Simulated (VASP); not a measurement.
# MgCd5O6 in VASP: single point with PBE

Aim: the single point of MgCd5O6 with PBE.

Everything below comes from runs of VASP 6.6.1. Logs are shortened: lines on timing, memory, paths and dates and some standing lists are left out, and cuts for length are marked.

**1. The cell of the first run**

The typed cell holds 12 atoms: a = 3.349 Å, b = 3.340 Å, c = 14.029 Å, α = 90.00°, β = 90.00°, γ = 90.01°.

**2. Single point, PBE**

File INCAR:

```
SYSTEM = MgCd5O6
  PREC = Accurate
  ENCUT = 750
  EDIFF = 1E-6
  ISMEAR = 0
  SIGMA = 0.2
  LREAL = .False.
  LASPH = .True.
  NELM = 120
  ALGO = Normal
  ISIF = 2
  LWAVE = .False.
  LCHARG = .False.
  GGA = PE
  NBANDS = 85
  GGA_COMPAT = .False.
```

File KPOINTS:

```
Automatic mesh
0
Gamma
  6 6 2
  0 0 0
```

File POSCAR:

```
MgCd5O6
1.0
    3.3489439330     -0.0002314406      0.0000457909
   -0.0003746058      3.3395892550      0.0000018243
   -0.0005258202     -0.0007026736     14.0288384554
Mg Cd O
1 5 6
Direct
    0.5421420875      0.4997360952      0.4999987820
    0.0052212850     -0.0000529755      0.6603694239
    0.5013529647      0.4999882573      0.8277520593
    0.0010131279     -0.0000467488      0.0000017848
    0.5013479054      0.4999374848      0.1722315679
    0.0052496846     -0.0000715810      0.3396370026
    0.0007000765     -0.0000240266      0.8291642454
    0.5008842193      0.4999842059     -0.0000042981
    0.0006972740     -0.0000098866      0.1708591471
    0.4971580998      0.5000738434      0.3473424628
   -0.0528846108      0.0003858127      0.5000001755
    0.4971178860      0.5000995194      0.6526476467
```

Potentials or basis: VASP PAW PBE potentials, release 64 (Mg_sv, Cd_sv_GW, O).

Started as:

```sh
$ cat potpaw_PBE.64/Mg_sv/POTCAR potpaw_PBE.64/Cd_sv_GW/POTCAR potpaw_PBE.64/O/POTCAR > POTCAR
$ mpirun -np 1 vasp_std > vasp.out
```

OUTCAR:

```text
SYSTEM = MgCd5O6
   PREC = Accurate
   ENCUT = 750
   EDIFF = 1E-6
   ISMEAR = 0
   LREAL = .False.
   LASPH = .True.
   NELM = 120
   ISIF = 2
   GGA = PE

 ion  position               nearest neighbor table
   1  0.542  0.500  0.500-
   2  0.005  1.000  0.660-  11 2.26
   3  0.501  0.500  0.828-
   4  0.001  1.000  0.000-
   5  0.501  0.500  0.172-
   6  0.005  1.000  0.340-  11 2.26
   7  0.001  1.000  0.829-
   8  0.501  0.500  1.000-
   9  0.001  1.000  0.171-
  10  0.497  0.500  0.347-
  11  0.947  0.000  0.500-   6 2.26   2 2.26
  12  0.497  0.500  0.653-

  LATTYP: Found a triclinic cell.
 ALAT       =     3.3395892760
 B/A-ratio  =     4.3182015651
 C/A-ratio  =     1.0028011425
 COS(alpha) =     0.0000188231
 COS(beta)  =     0.0001812797
 COS(gamma) =     0.2316260785

  Lattice vectors:

 A1 = (  -0.0003746058,   3.3395892550,   0.0000018243)
 A2 = (   0.0001512144,   3.3402919286, -14.0288366311)
 A3 = (  -3.3489439330,   0.0002314406,  -0.0000457909)

Analysis of symmetry for initial positions (statically):
=====================================================================
 Subroutine PRICEL returns:
 Original cell was already a primitive cell.

 Routine SETGRP: Setting up the symmetry group for a
 triclinic supercell.

 Subroutine GETGRP returns: Found  1 space group operations
 (whereof  1 operations were pure point group operations)
 out of a pool of  2 trial point group operations.

The static configuration has the point symmetry C_1 .

Analysis of symmetry for dynamics (positions and initial velocities):
=====================================================================
 Subroutine PRICEL returns:
 Original cell was already a primitive cell.

 Routine SETGRP: Setting up the symmetry group for a
 triclinic supercell.

 Subroutine GETGRP returns: Found  1 space group operations
 (whereof  1 operations were pure point group operations)
 out of a pool of  2 trial point group operations.

The dynamic configuration has the point symmetry C_1 .

 Subroutine INISYM returns: Found  1 space group operations
 (whereof  1 operations are pure point group operations),
 and found     1 'primitive' translations

----------------------------------------------------------------------------------------

                                     Primitive cell

  volume of cell :     156.8999

  direct lattice vectors                    reciprocal lattice vectors
     3.348943933 -0.000231441  0.000045791     0.298601597  0.000033494  0.000011194
    -0.000374606  3.339589255  0.000001824     0.000020694  0.299438024  0.000014999
    -0.000525820 -0.000702674 14.028838455    -0.000000975 -0.000000039  0.071281739

  length of vectors
     3.348943941  3.339589276 14.028838483     0.298601599  0.299438025  0.071281739

  position of ions in fractional coordinates (direct lattice)
     0.542142087  0.499736095  0.499998782
     0.005221285  0.999947025  0.660369424
     0.501352965  0.499988257  0.827752059
     0.001013128  0.999953251  0.000001785
     0.501347905  0.499937485  0.172231568
     0.005249685  0.999928419  0.339637003
     0.000700077  0.999975973  0.829164245
     0.500884219  0.499984206  0.999995702
     0.000697274  0.999990113  0.170859147
     0.497158100  0.500073843  0.347342463
     0.947115389  0.000385813  0.500000175
     0.497117886  0.500099519  0.652647647

  ion indices of the primitive-cell ions
   primitive index   ion index
                 1           1
                 2           2
                 3           3
                 4           4
                 5           5
                 6           6
                 7           7
                 8           8
                 9           9
                10          10
                11          11
                12          12

----------------------------------------------------------------------------------------

 KPOINTS: Automatic mesh

Automatic generation of k-mesh.
 Grid dimensions read from file:
 generate k-points for:    6    6    2

 Generating k-lattice:

  Cartesian coordinates                     Fractional coordinates (reciprocal lattice)
     0.049766933  0.000005582  0.000001866     0.166666667 -0.000000000 -0.000000000
     0.000003449  0.049906337  0.000002500     0.000000000  0.166666667  0.000000000
    -0.000000487 -0.000000020  0.035640869     0.000000000 -0.000000000  0.500000000

  Length of vectors
     0.049766933  0.049906338  0.035640869

  Shift w.r.t. Gamma in fractional coordinates (k-lattice)
     0.000000000  0.000000000  0.000000000

 Subroutine IBZKPT returns following result:
 ===========================================

 Found     40 irreducible k-points:

 Following reciprocal coordinates:
            Coordinates               Weight
  0.000000  0.000000  0.000000      1.000000
  0.166667 -0.000000  0.000000      2.000000
  0.333333 -0.000000  0.000000      2.000000
  0.500000 -0.000000  0.000000      1.000000
  0.000000  0.166667  0.000000      2.000000
  0.166667  0.166667  0.000000      2.000000
[... 16 lines left out ...]
  0.333333 -0.000000  0.500000      2.000000
  0.500000 -0.000000  0.500000      1.000000
 [... further k-points ...]
   k-points           NKPTS =     40   k-points in BZ     NKDIM =     40   number of bands    NBANDS=     85
   number of dos      NEDOS =    301   number of ions     NIONS =     12
   total plane-waves  NPLWV = 113400
   dimension x,y,z NGX =    30 NGY =   30 NGZ =  126
   dimension x,y,z NGXF=    60 NGYF=   60 NGZF=  252
   ions per type =               1   5   6
   NGX,Y,Z   is equivalent  to a cutoff of  14.89, 14.93, 14.93 a.u.
   NGXF,Y,Z  is equivalent  to a cutoff of  29.78, 29.87, 29.86 a.u.
 SYSTEM =  MgCd5O6
   PREC   = accura    normal or accurate (medium, high low for compatibility)
   ISTART =      0    job   : 0-new  1-cont  2-samecut
   ICHARG =      2    charge: 1-file 2-atom 10-const
   ISPIN  =      1    spin polarized calculation?
   LNONCOLLINEAR =      F non collinear calculations
   LSORBIT =      F    spin-orbit coupling
   LASPH  =      T    aspherical Exc in radial PAW
   ENCUT  =  750.0 eV  55.12 Ry    7.42 a.u.   7.48  7.46 31.33*2*pi/ulx,y,z
   NELM   =    120;   NELMIN=  2; NELMDL= -5     # of ELM steps
   EDIFF  = 0.1E-05   stopping-criterion for ELM
   LREAL  =      F    real-space projection
   EDIFFG = 0.1E-04   stopping-criterion for IOM
   NSW    =      0    number of steps for IOM
   IBRION =     -1    ionic relax: 0-MD 1-quasi-New 2-CG
   NFREE  =      0    steps in history (QN), initial steepest desc. (CG)
   ISIF   =      2    stress and relaxation
   ISYM   =      2    0-nonsym 1-usesym 2-fastsym
   POTIM  = 0.5000    time-step for ionic-motion
   TEBEG  =    0.0;   TEEND  =   0.0 temperature during run
   PSTRESS=    0.0 pullay stress
   NELECT =     146.0000    total number of electrons
   NUPDOWN=      -1.0000    fix difference up-down
   EMIN   =  10.00;   EMAX   =-10.00  energy-range for DOS
   EFERMI =   0.00;   METHOD = LEGACY
   ISMEAR =     0;   SIGMA  =   0.20  broadening in eV -4-tet -1-fermi 0-gaus
   EFERMI_NEDOS =   21; number of points for ismear=-14 and -15
   IALGO  =     38    algorithm
   IMIX   =      4    mixing-type and parameters
     AMIX     =   0.40;   BMIX     =  1.00
     AMIX_MAG =   1.60;   BMIX_MAG =  1.00
  volume/ion in A,a.u.               =      13.07        88.23
  Fermi-wavevector in a.u.,A,eV,Ry     =   1.598275  3.020302 34.755861  2.554484
  Thomas-Fermi vector in A             =   2.695750
   LORBIT       =      0    0 simple, 1 ext, 2 COOP (PROOUT), +10 PAW based schemes
   GGA     = PE    functional components
   LHFCALC =     F    Hartree Fock is set to
   AEXX    =    0.0000 exact exchange contribution
   IVDW    =     0    specifies the selected vdW correction
   LEPSILON=     F    determine dielectric tensor
   LRPA    =     F    only Hartree local field effects (RPA)
 non-spin polarized calculation
 Gauss-broadening in eV      SIGMA  =   0.20
  energy-cutoff  :      750.00
  volume of cell :      156.90
 maximum number of plane-waves:      7387
 NGX is ok and might be reduce to    30
   NGX = 15   NGY = 15   NGZ = 63

 number of electron     145.9999996 magnetization

 Free energy of the ion-electron system (eV)
  ---------------------------------------------------
  ext. energy  EPLUGINS =         0.00000000
  ---------------------------------------------------
  free energy    TOTEN  =       -50.52901461 eV

  energy without entropy =      -50.52034424  energy(sigma->0) =      -50.52467942

 E-fermi :   4.6197     XC(G=0): -11.5210

 val. band max:        4.4821913064   @ k =   0.0000   0.5000   0.5000
 cond. band min:       4.8500892828   @ k =  -0.0000   0.0000   0.5000
 fundamental gap:      0.3678979764
 Fermi energy:         4.6197486150

 k-point     1 :       0.0000    0.0000    0.0000
  band No.  band energies     occupation
      1     -96.3487      2.00000
      2     -96.3481      2.00000
      3     -96.2466      2.00000
      4     -95.9819      2.00000
      5     -95.9809      2.00000
      6     -69.3504      2.00000
[... 77 lines left out ...]
     84      15.5362      0.00000
     85      15.8644      0.00000

 k-point     2 :       0.1667   -0.0000    0.0000
  band No.  band energies     occupation
      1     -96.3486      2.00000
      2     -96.3480      2.00000
      3     -96.2465      2.00000
      4     -95.9818      2.00000
      5     -95.9808      2.00000
      6     -69.3503      2.00000
[... 1925 lines left out ...]
     84      13.4895      0.00000
     85      13.9018      0.00000

 k-point    24 :       0.5000   -0.0000    0.5000
  band No.  band energies     occupation
      1     -96.3483      2.00000
      2     -96.3478      2.00000
      3     -96.2462      2.00000
      4     -95.9816      2.00000
      5     -95.9806      2.00000
      6     -69.3498      2.00000
[... 77 lines left out ...]
     84      12.4340      0.00000
     85      13.5137      0.00000

 [... further k-points ...]

------------------------ aborting loop because EDIFF is reached ----------------------------------------

  FORCE on cell =-STRESS in cart. coord.  units (eV):
  Direction    XX          YY          ZZ          XY          YZ          ZX
  --------------------------------------------------------------------------------------
  -------------------------------------------------------------------------------------
  Total       -0.2933592     -0.2859173     -0.2896127     -0.0035708      0.0025100      0.0012767
  in kB       -2.9956269     -2.9196335     -2.9573689     -0.0364628      0.0256310      0.0130374
  external PRESSURE =      -2.9575431 kB  Pullay stress =       0.0000000 kB

 VOLUME and BASIS-vectors are now :
 -----------------------------------------------------------------------------
  energy-cutoff  :      750.00
  volume of cell :      156.90
      direct lattice vectors                 reciprocal lattice vectors
     3.348943933 -0.000231441  0.000045791     0.298601597  0.000033494  0.000011194
    -0.000374606  3.339589255  0.000001824     0.000020694  0.299438024  0.000014999
    -0.000525820 -0.000702674 14.028838455    -0.000000975 -0.000000039  0.071281739

 POSITION                                       TOTAL-FORCE (eV/Angst)
 -----------------------------------------------------------------------------------
      1.81515      1.66844      7.01443        -0.016565      0.003038     -0.000404
      0.01676      3.33895      9.26422         0.000595      0.001053      0.007603
      1.67838      1.66906     11.61242        -0.000051     -0.000282     -0.003129
      0.00302      3.33943      0.00003        -0.000193      0.000347      0.000125
      1.67871      1.66935      2.41623         0.000071      0.000541      0.004844
      0.01703      3.33911      4.76471         0.000630      0.000900     -0.008601
      0.00153      3.33893     11.63221         0.000417      0.000328     -0.000557
      1.67672      1.66892     14.02880         0.000099     -0.000330      0.000190
      0.00187      3.33944      2.39696         0.000450     -0.000422     -0.001735
      1.66458      1.66968      4.87283        -0.000252     -0.001157     -0.012377
      3.17157      0.00072      7.01447         0.014668     -0.002749      0.000532
      1.66429      1.66955      9.15591         0.000130     -0.001266      0.013508
 -----------------------------------------------------------------------------------
    total drift:                                0.003455      0.000109     -0.000034

  FREE ENERGIE OF THE ION-ELECTRON SYSTEM (eV)
  ---------------------------------------------------
  free  energy   TOTEN  =       -50.5290146072 eV

  energy  without entropy=      -50.5203442417  energy(sigma->0) =      -50.52467942
```

Wall time 19 min (1 thread of Intel Xeon 6975P-C (Granite Rapids), shared host); peak memory 0.82 GiB.

What came out:

```
Free energy            : -50.5290 eV
Pressure               : -0.3 GPa
Largest force          : 0.017 eV/Å
Band gap on the k mesh : zero (bands 73 and 74 overlap by 0.36 eV)
```

Forces in eV/Å, atoms in the order of the input:
```
Mg  -0.017  0.003  0.000
Cd   0.001  0.001  0.008
Cd   0.000  0.000 -0.003
Cd   0.000  0.000  0.000
Cd   0.000  0.001  0.005
Cd   0.001  0.001 -0.009
O    0.000  0.000 -0.001
O    0.000  0.000  0.000
O    0.000  0.000 -0.002
O    0.000 -0.001 -0.012
O    0.015 -0.003  0.001
O    0.000 -0.001  0.014
```

Levels at points of the mesh, in eV from the Fermi level:
```
           k point  band 70  band 71  band 72  band 73  band 74  band 75  band 76  band 77
(0.00, 0.00, 0.00)    -1.76    -1.55    -1.20    -1.14    -0.50     1.79     2.14     3.31
(0.50, 0.00, 0.00)    -0.44    -0.41    -0.28    -0.28     4.04     4.29     4.35     4.55
(0.00, 0.50, 0.00)    -0.44    -0.40    -0.29    -0.29     4.04     4.28     4.35     4.51
(0.50, 0.50, 0.00)    -2.22    -2.07    -2.03    -1.98     3.50     3.58     4.48     4.95
(0.00, 0.00, 0.50)    -1.73    -1.71    -1.20    -1.14     0.23     0.75     3.06     3.18
(0.50, 0.00, 0.50)    -0.44    -0.28    -0.28    -0.15     3.99     4.18     4.40     4.67
(0.00, 0.50, 0.50)    -0.44    -0.29    -0.28    -0.14     3.98     4.16     4.40     4.66
(0.50, 0.50, 0.50)    -2.27    -2.07    -2.03    -1.97     3.57     3.86     4.21     4.36
```

Caveat: semilocal functionals underestimate gaps, and a narrow one can read as zero.

The gap in the log of VASP goes by the Fermi energy; the results here count the filled bands.